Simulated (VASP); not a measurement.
Level of theory: PBEsol GGA, VASP's PBE PAW potentials (set 64) (plane waves; VASP).

Gaps are without spin-orbit coupling.

| Quantity | Value |
|---|---|
| volume per atom | 21.18 Å³/atom |
| band gap (over mesh and band path) | 0.34 eV |
| smallest direct gap (over mesh and band path) | 0.40 eV |
| Hill bulk modulus | 818 kbar |
| Hill shear modulus | 576 kbar |

Task: Which relaxed crystal gives these values?
A. SiGe, P6_3mc (186)
B. Ca2H3Br, P-3m1 (164)
C. ZnSiP2, I-42d (122)
D. HgO, P3_121 (152)

Result: A, SiGe, P6_3mc (186)
